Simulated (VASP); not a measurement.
A convergence study with VASP on BN (zinc blende): one setting is varied, all else stays as given below, so the limit is that of these other settings.

```
CELL_PARAMETERS angstrom
      0.00000     1.80750     1.80750
      1.80750     0.00000     1.80750
      1.80750     1.80750     0.00000
ATOMIC_POSITIONS crystal
  B  0.00000 0.00000 0.00000
  N  0.25000 0.25000 0.25000
```

The numbers are results of PBE GGA, VASP's PBE PAW potentials (set 64) (plane waves; VASP), not measurements. The tightest run used: 700 eV cut-off, 18×18×18 Monkhorst-Pack mesh, Gaussian smearing of 0.050 eV, potentials B N.

```tsv
setting	E (eV/atom)	pressure (GPa)	irreducible k-points
1×1×1 mesh	3.8034	262.71	1
2×2×2 mesh	-8.6955	3.32	2
3×3×3 mesh	-8.5419	6.46	4
4×4×4 mesh	-8.7286	3.04	10
5×5×5 mesh	-8.7203	3.19	10
```

Problem. These are the cheaper rows. Estimate the results at 18×18×18 mesh, and how far the last row shown lies from them.

Solution. 
```json
[
 {"quantity": "E (eV/atom)", "tightest run": "-8.7286", "last row shown is off by": "0.0083"},
 {"quantity": "pressure (GPa)", "tightest run": "3.03", "last row shown is off by": "0.16"}
]
```

Left out are rungs that failed or repeat a setting and relaxations that didn't move; long series are thinned to 24 rows.

The compound is BN in the zinc blende structure. The cell was not relaxed at this level.
